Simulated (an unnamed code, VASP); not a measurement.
**Two plane-wave programs on AlC**

Contents of INCAR:

```
SYSTEM = AlC
ALGO = Normal
EDIFF = 1E-7
EDIFFG = -0.04
ENCUT = 600
GGA = PE
IBRION = 2
ISIF = 3
ISMEAR = 0
LASPH = .True.
LCHARG = .False.
LREAL = .False.
LWAVE = .False.
NELM = 80
NSW = 90
PREC = Accurate
SIGMA = 0.1
```

File KPOINTS:

```
k-points
0
Gamma
  6 6 6
  0 0 0
```

Contents of POSCAR:

```
AlC
1.0
    2.9073292300      0.0000000000      0.0000000000
    0.0000000000      2.9073292300      0.0000000000
    0.0000000000      0.0000000000      2.9073292300
Al C
1 1
Direct
    0.5000000000      0.5000000000      0.5000000000
    0.0000000000      0.0000000000      0.0000000000
```

Input for the unnamed code:

```yaml
crystal:
  lattice:
    - [2.90732923, 0.0, 0.0]
    - [0.0, 2.90732923, 0.0]
    - [0.0, 0.0, 2.90732923]
  atoms:
    - { symbol: Al, position: [0.5, 0.5, 0.5] }
    - { symbol: C, position: [0.0, 0.0, 0.0] }
basis:
  ecutwfc: 420
kpoints:
  mp_grid: { grid: [6, 6, 6] }
hamiltonian:
  xc: pbe
scf:
  occupations: { method: gaussian, width: 0.1 }
  lower_state_search: "off"
output:
  forces: true
  stress: true
  eigenvalues: true
relax:
  adjacent_minimum: "off"
  f_tol: 0.04
  max_steps: 70
  cell: { stress_tol: 0.4 }
```

Change from the starting cell: species swapped into the TlHg type (Pm-3m, No. 221).

Alike in both runs: task relaxation of cell and atoms; functional PBE; k mesh 6 × 6 × 6; occupations gaussian, width 0.1 eV; no spin polarisation.

|  | VASP | unnamed code |
| --- | --- | --- |
| version | VASP 6.6.1 | unnamed code |
| potentials or method | VASP PAW PBE potentials, release 64 (Al, C) | scalar-relativistic, plane waves, PAW |
| plane-wave cutoff (eV) | 600 | 420 |
| valence electrons in the cell | 7 | 7 |

The unnamed code gave:

```
gap on the k mesh at the Fermi level, each at its own relaxed structure (eV) : none
relaxed volume (Å³/atom)                                                     : 9.75
relaxed cell length with the largest relative difference (Å)                 : 2.691
energy change over the relaxation (meV/atom)                                 : -226
```

Estimate VASP's values.

gap on the k mesh at the Fermi level, each at its own relaxed structure (eV): none; relaxed volume (Å³/atom): 9.73; relaxed cell length with the largest relative difference (Å): 2.690; energy change over the relaxation (meV/atom): -227.

A gap of «none» marks a metal or a gap that the smearing closes.

Caveats: the k mesh is coarse (spacing up to 0.36 Å⁻¹), so the values aren't converged; the volume moved by over 15 % (VASP).

Run times:

- unnamed code: 2.8 s of wall time on 1 thread of an Arm Neoverse V2, started by `dft run input.yaml --threads 1 --pin off --max-ram 2560MiB --backend cpu --events-out ev --progress --plain --runs-dir out`.

Each time is that of a single run on a shared host, so it is rough. The unnamed code's time covers its whole relaxation, of 7 steps. The unnamed code was a development build. These times show the scale of the cost.
